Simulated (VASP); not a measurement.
# Si2P (P4/mmm) in VASP: further runs

One crystal, Si2P, is run at these levels: PBE; tasks: relaxation of cell and atoms.

Program: VASP 6.6.1. These are calculated values, not measurements. Logs are shortened: lines on timing, memory, paths and dates and some standing lists are left out, and cuts for length are marked.

**1. The crystal as given**

Symmetry: P4/mmm, No. 123, tetragonal system. The conventional cell has a = 4.291 Å, b = 4.291 Å, c = 2.639 Å, α = 90.00°, β = 90.00°, γ = 90.00°. Si (site symmetry mmm) has 4 P at 2.52 Å and 2 Si at 2.64 Å as nearest neighbours. P (site symmetry 4/mmm) is surrounded by 8 Si at 2.52 Å and 2 P at 2.64 Å.

The cell was built by a generator and needn't be a form met in nature.

**2. Relaxation of cell and atoms, PBE**

The input, INCAR:

```
SYSTEM = Si2P
  PREC = Normal
  ENCUT = 520
  EDIFF = 1E-4
  ISMEAR = 0
  SIGMA = 0.15
  LREAL = .False.
  LASPH = .True.
  NELM = 60
  ALGO = Fast
  ISIF = 3
  LWAVE = .False.
  LCHARG = .False.
  GGA = PE
  IBRION = 2
  NSW = 24
  EDIFFG = -0.08
```

The input, KPOINTS:

```
regular mesh
0
Gamma
  5 5 8
  0 0 0
```

The input, POSCAR:

```
Si2P
1.0
    4.2911678400      0.0000000000      0.0000000000
    0.0000000000      4.2911678400      0.0000000000
    0.0000000000      0.0000000000      2.6385639500
Si P
2 1
Direct
    0.5000000000      0.0000000000      0.5000000000
    0.0000000000      0.5000000000      0.5000000000
    0.0000000000      0.0000000000      0.0000000000
```

Potentials or basis: VASP PAW PBE potentials, release 64 (Si, P).

Launch:

```
$ cat potpaw_PBE.64/Si/POTCAR potpaw_PBE.64/P/POTCAR > POTCAR
$ mpirun -np 1 vasp_std > vasp.out
```

OUTCAR:

```text
SYSTEM = Si2P
   PREC = Normal
   ENCUT = 520
   EDIFF = 1E-4
   ISMEAR = 0
   LREAL = .False.
   LASPH = .True.
   NELM = 60
   ISIF = 3
   GGA = PE
   IBRION = 2
   NSW = 24
   EDIFFG = -0.08

 ion  position               nearest neighbor table
   1  0.500  0.000  0.500-   3 2.52   3 2.52   3 2.52   3 2.52   2 3.03   2 3.03   2 3.03   2 3.03

   2  0.000  0.500  0.500-   3 2.52   3 2.52   3 2.52   3 2.52   1 3.03   1 3.03   1 3.03   1 3.03

   3  0.000  0.000  0.000-   1 2.52   2 2.52   1 2.52   2 2.52   2 2.52   2 2.52   1 2.52   1 2.52

  LATTYP: Found a simple tetragonal cell.
 ALAT       =     4.2911678400
 C/A-ratio  =     0.6148824862

  Lattice vectors:

 A1 = (   4.2911678400,   0.0000000000,   0.0000000000)
 A2 = (   0.0000000000,   4.2911678400,   0.0000000000)
 A3 = (   0.0000000000,   0.0000000000,   2.6385639500)

Analysis of symmetry for initial positions (statically):
=====================================================================
 Subroutine PRICEL returns:
 Original cell was already a primitive cell.

 Routine SETGRP: Setting up the symmetry group for a
 simple tetragonal supercell.

 Subroutine GETGRP returns: Found 16 space group operations
 (whereof 16 operations were pure point group operations)
 out of a pool of 16 trial point group operations.

The static configuration has the point symmetry D_4h.

Analysis of symmetry for dynamics (positions and initial velocities):
=====================================================================
 Subroutine PRICEL returns:
 Original cell was already a primitive cell.

 Routine SETGRP: Setting up the symmetry group for a
 simple tetragonal supercell.

 Subroutine GETGRP returns: Found 16 space group operations
 (whereof 16 operations were pure point group operations)
 out of a pool of 16 trial point group operations.

The dynamic configuration has the point symmetry D_4h.

 Subroutine INISYM returns: Found 16 space group operations
 (whereof 16 operations are pure point group operations),
 and found     1 'primitive' translations

----------------------------------------------------------------------------------------

                                     Primitive cell

  volume of cell :      48.5868

  direct lattice vectors                    reciprocal lattice vectors
     4.291167840  0.000000000  0.000000000     0.233036795  0.000000000  0.000000000
     0.000000000  4.291167840  0.000000000     0.000000000  0.233036795  0.000000000
     0.000000000  0.000000000  2.638563950     0.000000000  0.000000000  0.378994036

  length of vectors
     4.291167840  4.291167840  2.638563950     0.233036795  0.233036795  0.378994036

  position of ions in fractional coordinates (direct lattice)
     0.500000000  0.000000000  0.500000000
     0.000000000  0.500000000  0.500000000
     0.000000000  0.000000000  0.000000000

  ion indices of the primitive-cell ions
   primitive index   ion index
                 1           1
                 2           2
                 3           3

----------------------------------------------------------------------------------------

 KPOINTS: regular mesh

Automatic generation of k-mesh.
 Grid dimensions read from file:
 generate k-points for:    5    5    8

 Generating k-lattice:

  Cartesian coordinates                     Fractional coordinates (reciprocal lattice)
     0.046607359  0.000000000  0.000000000     0.200000000  0.000000000  0.000000000
     0.000000000  0.046607359  0.000000000     0.000000000  0.200000000  0.000000000
     0.000000000  0.000000000  0.047374254     0.000000000  0.000000000  0.125000000

  Length of vectors
     0.046607359  0.046607359  0.047374254

  Shift w.r.t. Gamma in fractional coordinates (k-lattice)
     0.000000000  0.000000000  0.000000000

 Subroutine IBZKPT returns following result:
 ===========================================

 Found     30 irreducible k-points:

 Following reciprocal coordinates:
            Coordinates               Weight
  0.000000  0.000000  0.000000      1.000000
  0.200000  0.000000  0.000000      4.000000
  0.400000  0.000000  0.000000      4.000000
  0.200000  0.200000  0.000000      4.000000
  0.400000  0.200000  0.000000      8.000000
  0.400000  0.400000  0.000000      4.000000
[... 16 lines left out ...]
  0.400000  0.200000  0.375000     16.000000
  0.400000  0.400000  0.375000      8.000000
 [... further k-points ...]
   k-points           NKPTS =     30   k-points in BZ     NKDIM =     30   number of bands    NBANDS=     10
   number of dos      NEDOS =    301   number of ions     NIONS =      3
   total plane-waves  NPLWV =   9216
   dimension x,y,z NGX =    24 NGY =   24 NGZ =   16
   dimension x,y,z NGXF=    48 NGYF=   48 NGZF=   32
   ions per type =               2   1
   NGX,Y,Z   is equivalent  to a cutoff of   9.30,  9.30, 10.08 a.u.
   NGXF,Y,Z  is equivalent  to a cutoff of  18.60, 18.60, 20.16 a.u.
 SYSTEM =  Si2P
   PREC   = normal    normal or accurate (medium, high low for compatibility)
   ISTART =      0    job   : 0-new  1-cont  2-samecut
   ICHARG =      2    charge: 1-file 2-atom 10-const
   ISPIN  =      1    spin polarized calculation?
   LNONCOLLINEAR =      F non collinear calculations
   LSORBIT =      F    spin-orbit coupling
   LASPH  =      T    aspherical Exc in radial PAW
   ENCUT  =  520.0 eV  38.22 Ry    6.18 a.u.   7.98  7.98  4.91*2*pi/ulx,y,z
   NELM   =     60;   NELMIN=  2; NELMDL= -5     # of ELM steps
   EDIFF  = 0.1E-03   stopping-criterion for ELM
   LREAL  =      F    real-space projection
   EDIFFG = -.8E-01   stopping-criterion for IOM
   NSW    =     24    number of steps for IOM
   IBRION =      2    ionic relax: 0-MD 1-quasi-New 2-CG
   NFREE  =      1    steps in history (QN), initial steepest desc. (CG)
   ISIF   =      3    stress and relaxation
   ISYM   =      2    0-nonsym 1-usesym 2-fastsym
   POTIM  = 0.5000    time-step for ionic-motion
   TEBEG  =    0.0;   TEEND  =   0.0 temperature during run
   PSTRESS=    0.0 pullay stress
   NELECT =      13.0000    total number of electrons
   NUPDOWN=      -1.0000    fix difference up-down
   EMIN   =  10.00;   EMAX   =-10.00  energy-range for DOS
   EFERMI =   0.00;   METHOD = LEGACY
   ISMEAR =     0;   SIGMA  =   0.15  broadening in eV -4-tet -1-fermi 0-gaus
   EFERMI_NEDOS =   21; number of points for ismear=-14 and -15
   IALGO  =     68    algorithm
   IMIX   =      4    mixing-type and parameters
     AMIX     =   0.40;   BMIX     =  1.00
     AMIX_MAG =   1.60;   BMIX_MAG =  1.00
  volume/ion in A,a.u.               =      16.20       109.29
  Fermi-wavevector in a.u.,A,eV,Ry     =   1.054912  1.993495 15.141110  1.112840
  Thomas-Fermi vector in A             =   2.190091
   LORBIT       =      0    0 simple, 1 ext, 2 COOP (PROOUT), +10 PAW based schemes
   GGA     = PE    functional components
   LHFCALC =     F    Hartree Fock is set to
   AEXX    =    0.0000 exact exchange contribution
   IVDW    =     0    specifies the selected vdW correction
   LEPSILON=     F    determine dielectric tensor
   LRPA    =     F    only Hartree local field effects (RPA)
 conjugate gradient relaxation of ions
 non-spin polarized calculation
 RMM-DIIS sequential band-by-band and
 Gauss-broadening in eV      SIGMA  =   0.15
  energy-cutoff  :      520.00
  volume of cell :       48.59
 maximum number of plane-waves:      1320
   NGX = 15   NGY = 15   NGZ =  9

--------------------------------------- Ionic step        1  -------------------------------------------

 number of electron      13.0000006 magnetization

 Free energy of the ion-electron system (eV)
  ---------------------------------------------------
  ext. energy  EPLUGINS =         0.00000000
  ---------------------------------------------------
  free energy    TOTEN  =       -13.85532066 eV

  energy without entropy =      -13.82996860  energy(sigma->0) =      -13.84264463

------------------------ aborting loop because EDIFF is reached ----------------------------------------

  FORCE on cell =-STRESS in cart. coord.  units (eV):
  Direction    XX          YY          ZZ          XY          YZ          ZX
  --------------------------------------------------------------------------------------
  -------------------------------------------------------------------------------------
  Total       -0.7607894     -0.7607894      4.3895988      0.0000000      0.0000000      0.0000000
  in kB      -25.0874435    -25.0874435    144.7494045      0.0000000      0.0000000      0.0000000
  external PRESSURE =      31.5248391 kB  Pullay stress =       0.0000000 kB
[... 59 lines left out ...]
  energy  without entropy=      -14.2505184279  energy(sigma->0) =      -14.25672121

--------------------------------------- Ionic step        3  -------------------------------------------

 number of electron      12.9999990 magnetization

 E-fermi :   6.8005     XC(G=0):  -9.9862

 val. band max:        6.7814740114   @ k =   0.2000   0.0000   0.5000
 cond. band min:       6.8270021204   @ k =   0.2000   0.2000   0.2500
 fundamental gap:      0.0455281090
 Fermi energy:         6.8005322712

 k-point     1 :       0.0000    0.0000    0.0000
  band No.  band energies     occupation
      1      -6.9613      2.00000
      2       1.9099      2.00000
      3       1.9099      2.00000
      4       2.0427      2.00000
      5       2.1542      2.00000
      6       4.3803      2.00000
      7       8.6506      0.00000
      8       9.6585      0.00000
      9       9.6585      0.00000
     10      12.1137      0.00000
[... 287 lines left out ...]
 k-point    24 :       0.4000    0.4000    0.3750
  band No.  band energies     occupation
      1      -3.8339      2.00000
      2      -0.7722      2.00000
      3      -0.3159      2.00000
      4       0.5727      2.00000
      5       2.9390      2.00000
      6       3.0127      2.00000
      7       3.9507      2.00000
      8       9.4013      0.00000
      9      11.6403      0.00000
     10      12.2570      0.00000

 [... further k-points ...]
[... 5 lines left out ...]
  --------------------------------------------------------------------------------------
  -------------------------------------------------------------------------------------
  Total       -3.2249360     -3.2249360     -1.3720635      0.0000000     -0.0000000      0.0000000
  in kB      -91.6824212    -91.6824212    -39.0066969      0.0000000     -0.0000000      0.0000000
  external PRESSURE =     -74.1238465 kB  Pullay stress =       0.0000000 kB
[... 170 lines left out ...]
  energy  without entropy=      -15.0008956474  energy(sigma->0) =      -15.00483437

--------------------------------------- Ionic step        8  -------------------------------------------

 number of electron      12.9999992 magnetization

 Free energy of the ion-electron system (eV)
  ---------------------------------------------------
  ext. energy  EPLUGINS =         0.00000000
  ---------------------------------------------------
  free energy    TOTEN  =       -15.04270945 eV

  energy without entropy =      -15.03789677  energy(sigma->0) =      -15.04030311

 E-fermi :   8.2865     XC(G=0): -10.5056

 val. band max:        8.2369802119   @ k =   0.4000   0.0000   0.3750
 cond. band min:       8.4443397972   @ k =   0.4000   0.0000   0.3750
 fundamental gap:      0.2073595852
 Fermi energy:         8.2864562829

 k-point     1 :       0.0000    0.0000    0.0000
  band No.  band energies     occupation
      1      -6.3603      2.00000
      2       2.8310      2.00000
      3       3.3845      2.00000
      4       3.8906      2.00000
      5       3.8906      2.00000
      6       5.5085      2.00000
      7       8.7976      0.00000
      8      11.6279      0.00000
      9      11.6279      0.00000
     10      14.8915      0.00000
[... 287 lines left out ...]
 k-point    24 :       0.4000    0.4000    0.3750
  band No.  band energies     occupation
      1      -2.6793      2.00000
      2      -0.1332      2.00000
      3       0.9861      2.00000
      4       1.4607      2.00000
      5       3.7350      2.00000
      6       3.9045      2.00000
      7       4.6163      2.00000
      8      10.2618      0.00000
      9      13.7612      0.00000
     10      15.7221      0.00000

 [... further k-points ...]
[... 5 lines left out ...]
  --------------------------------------------------------------------------------------
  -------------------------------------------------------------------------------------
  Total        0.1463429      0.1463429      0.0067723      0.0000000     -0.0000000      0.0000000
  in kB        4.7462249      4.7462249      0.2196416      0.0000000     -0.0000000      0.0000000
  external PRESSURE =       3.2373638 kB  Pullay stress =       0.0000000 kB
[... 18 lines left out ...]
  FREE ENERGIE OF THE ION-ELECTRON SYSTEM (eV)
  ---------------------------------------------------
  free  energy   TOTEN  =       -15.0427094468 eV

  energy  without entropy=      -15.0378967699  energy(sigma->0) =      -15.04030311

 reached required accuracy - stopping structural energy minimisation
```

Wall time 14 s (1 thread of AMD EPYC 9R45 (Zen 5), shared host); peak memory 0.1 GiB.

Results:

```
Free energy                            : -15.0427 eV
Relaxed volume                         : 16.47 Å³/atom
Relaxed cell                           : a = 3.649 Å, b = 3.649 Å, c = 3.709 Å, α = 90.00°, β = 90.00°, γ = 90.00°
Space group after relaxing (to 0.05 Å) : P4/mmm (No. 123)
Energy gained by relaxing              : 395.8 meV/atom
Ionic steps                            : 8
Pressure after relaxing                : 0.3 GPa
Band gap on the k mesh                 : none (metal or under the smearing width)
```

The path:
```csv
step,energy change (eV),largest force (eV/Å),pressure (GPa),volume (Å³)
1,0.0000,0.0000,3.15,48.59
2,-0.4076,0.0000,-1.42,50.75
3,-0.7331,0.0000,-7.41,56.36
4,-0.9748,0.0000,-4.27,53.49
5,-0.7801,0.0000,12.72,44.05
6,-1.1653,0.0000,-1.42,50.70
7,-1.1535,0.0000,2.36,47.99
8,-1.1874,0.0000,0.32,49.40
```

Final structure:
```yaml
crystal:
  lattice:
    - [3.64931, 0.00000, 0.00000]
    - [0.00000, 3.64931, 0.00000]
    - [0.00000, 0.00000, 3.70948]
  atoms:
    - { symbol: Si, position: [0.50000, 0.00000, 0.50000] }
    - { symbol: Si, position: [0.00000, 0.50000, 0.50000] }
    - { symbol: P, position: [0.00000, 0.00000, 0.00000] }
```

Caveat: the relaxation stopped at a loose force limit of 0.08 eV/Å, so its end isn't a converged minimum.

(Part 1 of 2 ends here.)
